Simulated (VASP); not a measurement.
Level of theory: PBEsol GGA, VASP's PBE PAW potentials (set 64) (plane waves; VASP).

A VASP calculation is set up with these files.

### INCAR
```
SYSTEM = TiSe2
PREC = Accurate
ENCUT = 500
EDIFF = 1E-6
NELM = 100
ALGO = Normal
LREAL = .FALSE.
LASPH = .TRUE.
ISMEAR = 1
SIGMA = 0.1
GGA = PS
LMAXMIX = 4
LWAVE = .FALSE.
LCHARG = .FALSE.
IBRION = 2
ISIF = 3
NSW = 40
EDIFFG = -0.02
PSTRESS = 50
```

### POSCAR
```
TiSe2
1
    1.7398164599    -3.0134505714     0.0000000000
    1.7398164599     3.0134505714     0.0000000000
    0.0000000000     0.0000000000     5.9043891411
Ti Se
1 2
Direct
  0.0000000000   0.0000000000   0.0000000000
  0.3333330000   0.6666670000   0.2616828690
  0.6666670000   0.3333330000   0.7383171310
```

**KPOINTS**
```
Automatic mesh
0
G
  10 10 5
0 0 0
```

POTCAR, in this order: Ti_sv Se (PBE.64 set). Program: vasp_std.

Output

**OUTCAR**
```
 ion  position               nearest neighbor table
   1  0.000  0.000  0.000-   2 2.53   3 2.53   3 2.53   2 2.53   3 2.53   2 2.53
   2  0.333  0.667  0.262-   1 2.53   1 2.53   1 2.53
   3  0.667  0.333  0.738-   1 2.53   1 2.53   1 2.53
  LATTYP: Found a hexagonal cell.
 ALAT       =     3.4796329778
 C/A-ratio  =     1.6968425057
 Subroutine PRICEL returns:
 Original cell was already a primitive cell.
 Subroutine GETGRP returns: Found 12 space group operations
The static configuration has the point symmetry D_3d.
The dynamic configuration has the point symmetry D_3d.
 Subroutine INISYM returns: Found 12 space group operations
 Subroutine IBZKPT returns following result:
 Found     58 irreducible k-points:

 Following reciprocal coordinates:
            Coordinates               Weight
  0.000000  0.000000  0.000000      1.000000
  0.100000  0.000000  0.000000      6.000000
  0.200000  0.000000  0.000000      6.000000
  0.300000  0.000000  0.000000      6.000000
  0.400000  0.000000  0.000000      6.000000
  0.500000  0.000000  0.000000      3.000000
  0.100000  0.100000  0.000000      6.000000
  0.200000  0.100000  0.000000     12.000000
  0.300000  0.100000  0.000000     12.000000
  0.400000  0.100000  0.000000     12.000000
  0.200000  0.200000  0.000000      6.000000
  0.300000  0.200000  0.000000     12.000000
  0.400000  0.200000  0.000000      6.000000
  0.300000  0.300000  0.000000      6.000000
  0.000000  0.000000  0.200000      2.000000
  0.100000  0.000000  0.200000      6.000000
  0.000000  0.100000  0.200000      6.000000
  0.200000  0.000000  0.200000      6.000000
  0.000000  0.200000  0.200000      6.000000
  0.300000  0.000000  0.200000      6.000000
  0.000000  0.300000  0.200000      6.000000
  0.400000  0.000000  0.200000      6.000000
  0.000000  0.400000  0.200000      6.000000
  0.500000  0.000000  0.200000      6.000000
  0.100000  0.100000  0.200000     12.000000
  0.200000  0.100000  0.200000     12.000000
 -0.100000  0.300000  0.200000     12.000000
  0.300000  0.100000  0.200000     12.000000
 -0.100000  0.400000  0.200000     12.000000
  0.400000  0.100000  0.200000     12.000000
 -0.100000  0.500000  0.200000     12.000000
  0.200000  0.200000  0.200000     12.000000
  0.300000  0.200000  0.200000     12.000000
 -0.200000  0.500000  0.200000     12.000000
  0.400000  0.200000  0.200000     12.000000
  0.300000  0.300000  0.200000     12.000000
  0.000000  0.000000  0.400000      2.000000
  0.100000  0.000000  0.400000      6.000000
  0.000000  0.100000  0.400000      6.000000
  0.200000  0.000000  0.400000      6.000000
   k-points           NKPTS =     58   k-points in BZ     NKDIM =     58   number of bands    NBANDS=     16
   number of dos      NEDOS =    301   number of ions     NIONS =      3
   total plane-waves  NPLWV =  37632
   dimension x,y,z NGX =    28 NGY =   28 NGZ =   48
   dimension x,y,z NGXF=    56 NGYF=   56 NGZF=   96
   ions per type =               1   2
   PREC   = accura    normal or accurate (medium, high low for compatibility)
   ISTART =      0    job   : 0-new  1-cont  2-samecut
   ICHARG =      2    charge: 1-file 2-atom 10-const
   ISPIN  =      1    spin polarized calculation?
   LNONCOLLINEAR =      F non collinear calculations
   LSORBIT =      F    spin-orbit coupling
   INIWAV =      1    electr: 0-lowe 1-rand  2-diag
   ENCUT  =  500.0 eV  36.75 Ry    6.06 a.u.   6.34  6.34 10.77*2*pi/ulx,y,z
   NELM   =    100;   NELMIN=  2; NELMDL= -5     # of ELM steps
   EDIFF  = 0.1E-05   stopping-criterion for ELM
   LREAL  =      F    real-space projection
...
```

### OSZICAR
```
...
DAV:   5    -0.194179948522E+02   -0.35155E-02   -0.37943E-02  2752   0.112E+00    0.353E-01
DAV:   6    -0.194193861911E+02   -0.13913E-02   -0.43524E-03  2584   0.528E-01    0.190E-01
DAV:   7    -0.194206810480E+02   -0.12949E-02   -0.23438E-03  3016   0.249E-01    0.173E-01
DAV:   8    -0.194206476634E+02    0.33385E-04   -0.21736E-03  2424   0.325E-01    0.258E-02
DAV:   9    -0.194206534943E+02   -0.58309E-05   -0.61023E-05  2416   0.626E-02    0.306E-02
DAV:  10    -0.194206502471E+02    0.32473E-05   -0.22988E-05  2408   0.394E-02    0.791E-03
DAV:  11    -0.194206500982E+02    0.14881E-06   -0.27441E-06  1448   0.962E-03
   3 F= -.17581472E+02 E0= -.17581163E+02  d E =-.486329E-01
       N       E                     dE             d eps       ncg     rms          rms(c)
DAV:   1    -0.194542039812E+02   -0.33554E-01   -0.18115E+00  1936   0.129E+01    0.166E+00
DAV:   2    -0.194437196544E+02    0.10484E-01   -0.62136E-01  2176   0.698E+00    0.105E+00
DAV:   3    -0.194199391195E+02    0.23781E-01   -0.25885E-01  2392   0.353E+00    0.422E-01
DAV:   4    -0.194170072533E+02    0.29319E-02   -0.23832E-02  2048   0.138E+00    0.152E-01
DAV:   5    -0.194174039920E+02   -0.39674E-03   -0.21040E-03  2408   0.358E-01    0.759E-02
DAV:   6    -0.194175970883E+02   -0.19310E-03   -0.43115E-04  3192   0.893E-02    0.479E-02
DAV:   7    -0.194176514325E+02   -0.54344E-04   -0.10793E-04  2088   0.881E-02    0.111E-02
DAV:   8    -0.194176516772E+02   -0.24470E-06   -0.33307E-05  2736   0.349E-02    0.590E-03
DAV:   9    -0.194176521360E+02   -0.45881E-06   -0.12212E-06  1416   0.924E-03
   4 F= -.17601956E+02 E0= -.17601555E+02  d E =-.204832E-01
       N       E                     dE             d eps       ncg     rms          rms(c)
DAV:   1    -0.196702561746E+02   -0.25260E+00   -0.15747E+01  1928   0.377E+01    0.471E+00
DAV:   2    -0.195286442144E+02    0.14161E+00   -0.43359E+00  2176   0.188E+01    0.262E+00
DAV:   3    -0.193887479529E+02    0.13990E+00   -0.19266E+00  2424   0.944E+00    0.133E+00
DAV:   4    -0.193593855419E+02    0.29362E-01   -0.25146E-01  2184   0.443E+00    0.477E-01
DAV:   5    -0.193628052065E+02   -0.34197E-02   -0.21014E-02  2416   0.123E+00    0.199E-01
DAV:   6    -0.193644769934E+02   -0.16718E-02   -0.40701E-03  3104   0.312E-01    0.137E-01
DAV:   7    -0.193647641670E+02   -0.28717E-03   -0.56789E-04  2224   0.193E-01    0.298E-02
DAV:   8    -0.193648248086E+02   -0.60642E-04   -0.23712E-04  2848   0.784E-02    0.174E-02
DAV:   9    -0.193648291121E+02   -0.43036E-05   -0.82802E-06  2128   0.207E-02    0.854E-03
DAV:  10    -0.193648305087E+02   -0.13966E-05   -0.33169E-06  1784   0.139E-02    0.913E-04
DAV:  11    -0.193648305170E+02   -0.82900E-08   -0.30402E-07  1008   0.430E-03
   5 F= -.17616951E+02 E0= -.17616876E+02  d E =-.354783E-01
       N       E                     dE             d eps       ncg     rms          rms(c)
DAV:   1    -0.194217029753E+02   -0.56872E-01   -0.15844E+00  1896   0.122E+01    0.159E+00
DAV:   2    -0.194158453413E+02    0.58576E-02   -0.62883E-01  2208   0.696E+00    0.102E+00
DAV:   3    -0.193911127324E+02    0.24733E-01   -0.22948E-01  2384   0.334E+00    0.366E-01
DAV:   4    -0.193889564582E+02    0.21563E-02   -0.15591E-02  1984   0.112E+00    0.129E-01
DAV:   5    -0.193892832799E+02   -0.32682E-03   -0.18309E-03  2448   0.279E-01    0.812E-02
DAV:   6    -0.193894275638E+02   -0.14428E-03   -0.39966E-04  2984   0.107E-01    0.429E-02
DAV:   7    -0.193894703637E+02   -0.42800E-04   -0.55692E-05  2224   0.529E-02    0.127E-02
DAV:   8    -0.193894769726E+02   -0.66089E-05   -0.41691E-05  2760   0.269E-02    0.614E-03
DAV:   9    -0.193894770366E+02   -0.64081E-07   -0.14553E-06  1328   0.988E-03
   6 F= -.17620252E+02 E0= -.17620167E+02  d E =-.387792E-01
       N       E                     dE             d eps       ncg     rms          rms(c)
DAV:   1    -0.194074894069E+02   -0.18012E-01   -0.10188E+00  1856   0.112E+01    0.857E-01
DAV:   2    -0.194031927057E+02    0.42967E-02   -0.19036E-01  2128   0.330E+00    0.735E-01
DAV:   3    -0.193959114094E+02    0.72813E-02   -0.74269E-02  2520   0.199E+00    0.320E-01
DAV:   4    -0.193937477541E+02    0.21637E-02   -0.89954E-03  2384   0.721E-01    0.662E-02
DAV:   5    -0.193937116236E+02    0.36131E-04   -0.47753E-04  1944   0.192E-01    0.247E-02
DAV:   6    -0.193937071573E+02    0.44663E-05   -0.33752E-05  2624   0.478E-02    0.100E-02
DAV:   7    -0.193937060802E+02    0.10771E-05   -0.41497E-06  2040   0.178E-02    0.387E-03
DAV:   8    -0.193937060328E+02    0.47444E-07   -0.55721E-07   984   0.768E-03
   7 F= -.17625749E+02 E0= -.17625599E+02  d E =-.549716E-02
       N       E                     dE             d eps       ncg     rms          rms(c)
DAV:   1    -0.193986542470E+02   -0.49482E-02   -0.35705E-01  1856   0.665E+00    0.510E-01
DAV:   2    -0.193972033356E+02    0.14509E-02   -0.67980E-02  2128   0.199E+00    0.437E-01
DAV:   3    -0.193946007300E+02    0.26026E-02   -0.26157E-02  2520   0.118E+00    0.190E-01
DAV:   4    -0.193938477066E+02    0.75302E-03   -0.30676E-03  2392   0.416E-01    0.383E-02
DAV:   5    -0.193938355790E+02    0.12128E-04   -0.15925E-04  1936   0.113E-01    0.144E-02
DAV:   6    -0.193938340190E+02    0.15600E-05   -0.11744E-05  2640   0.275E-02    0.601E-03
DAV:   7    -0.193938336496E+02    0.36948E-06   -0.14100E-06  1144   0.107E-02
   8 F= -.17626741E+02 E0= -.17626498E+02  d E =-.648908E-02
       N       E                     dE             d eps       ncg     rms          rms(c)
DAV:   1    -0.193938009312E+02    0.33088E-04   -0.13054E-03  1856   0.402E-01    0.306E-02
DAV:   2    -0.193937959954E+02    0.49358E-05   -0.25424E-04  2128   0.122E-01    0.266E-02
DAV:   3    -0.193937861298E+02    0.98656E-05   -0.95176E-05  2480   0.713E-02    0.114E-02
DAV:   4    -0.193937834025E+02    0.27273E-05   -0.10712E-05  2376   0.247E-02    0.242E-03
DAV:   5    -0.193937833442E+02    0.58316E-07   -0.51478E-07  1024   0.659E-03
   9 F= -.17626745E+02 E0= -.17626496E+02  d E =-.649356E-02
       N       E                     dE             d eps       ncg     rms          rms(c)
DAV:   1    -0.193938042291E+02   -0.20827E-04   -0.33641E-01  2336   0.746E+00    0.107E+00
DAV:   2    -0.193910088722E+02    0.27954E-02   -0.25894E-01  2408   0.439E+00    0.670E-01
DAV:   3    -0.193802969983E+02    0.10712E-01   -0.10908E-01  2464   0.221E+00    0.244E-01
DAV:   4    -0.193793836667E+02    0.91333E-03   -0.73412E-03  2320   0.792E-01    0.666E-02
DAV:   5    -0.193795371771E+02   -0.15351E-03   -0.62852E-04  2432   0.175E-01    0.449E-02
DAV:   6    -0.193796098188E+02   -0.72642E-04   -0.13829E-04  3096   0.565E-02    0.296E-02
DAV:   7    -0.193796365794E+02   -0.26761E-04   -0.43369E-05  2424   0.502E-02    0.642E-03
DAV:   8    -0.193796366689E+02   -0.89537E-07   -0.12759E-05  2288   0.231E-02    0.602E-03
DAV:   9    -0.193796374243E+02   -0.75541E-06   -0.22429E-06  1504   0.138E-02
  10 F= -.17626250E+02 E0= -.17626002E+02  d E =0.494702E-03
       N       E                     dE             d eps       ncg     rms          rms(c)
DAV:   1    -0.193960304577E+02   -0.16394E-01   -0.15437E-01  2336   0.506E+00    0.733E-01
DAV:   2    -0.193952359677E+02    0.79449E-03   -0.12887E-01  2392   0.307E+00    0.474E-01
DAV:   3    -0.193897618967E+02    0.54741E-02   -0.50974E-02  2472   0.151E+00    0.157E-01
DAV:   4    -0.193893815678E+02    0.38033E-03   -0.29466E-03  2256   0.503E-01    0.410E-02
DAV:   5    -0.193894475262E+02   -0.65958E-04   -0.30267E-04  2464   0.110E-01    0.322E-02
DAV:   6    -0.193894755239E+02   -0.27998E-04   -0.60474E-05  3112   0.406E-02    0.216E-02
DAV:   7    -0.193894852253E+02   -0.97014E-05   -0.24659E-05  2448   0.378E-02    0.514E-03
DAV:   8    -0.193894854691E+02   -0.24383E-06   -0.63986E-06  1944   0.168E-02
  11 F= -.17626897E+02 E0= -.17626647E+02  d E =-.151433E-03
```

File OUTCAR:
```
------------------------ aborting loop because EDIFF is reached ----------------------------------------
  FORCE on cell =-STRESS in cart. coord.  units (eV):
  Direction    XX          YY          ZZ          XY          YZ          ZX
  --------------------------------------------------------------------------------------
  Total        1.7574462      1.7574463      1.7756406      0.0000000      0.0000000     -0.0000000
  in kB       49.8541145     49.8541175     50.3702416      0.0000000      0.0000000     -0.0000000
  external PRESSURE =       0.0261579 kB  Pullay stress =      50.0000000 kB
  volume of cell :       56.48
      direct lattice vectors                 reciprocal lattice vectors
     1.697863354 -2.940785682 -0.000000000     0.294487774 -0.170022591 -0.000000000
     1.697863354  2.940785682 -0.000000000     0.294487774  0.170022591 -0.000000000
     0.000000000  0.000000000  5.655818943     0.000000000  0.000000000  0.176809055
  FREE ENERGIE OF THE ION-ELECTRON SYSTEM (eV)
  ---------------------------------------------------
  free  energy   TOTEN  =       -19.3894854691 eV

  energy  without entropy=      -19.3887374432  energy(sigma->0) =      -19.38923613
  enthalpy is  TOTEN    =       -17.6268965897 eV   P V=        1.7625888794

 reached required accuracy - stopping structural energy minimisation
```
(Selected blocks of OUTCAR.)

### CONTCAR
```
TiSe2
   1.00000000000000
     1.6978633536044410   -2.9407856824840408   -0.0000000000000000
     1.6978633536044410    2.9407856824840408   -0.0000000000000000
     0.0000000000000000    0.0000000000000000    5.6558189426591401
  Ti              Se
     1     2
Direct
     0.0000000000000000    0.0000000000000000    0.0000000000000000
     0.3333330000000032    0.6666669999999968    0.2756813833835754
     0.6666669999999968    0.3333330000000032    0.7243186166164249
```

Energy and stress use the plane-wave basis of the starting cell. Without a dispersion term in the relaxation, distances and binding between the weakly bound layers, chains or molecules are unreliable, and so is what depends on them.

The compound is TiSe2 in the 1T layered structure. This run relaxes it under an external pressure of 5 GPa. Symmetry was kept, so distortions that lower it aren't found.
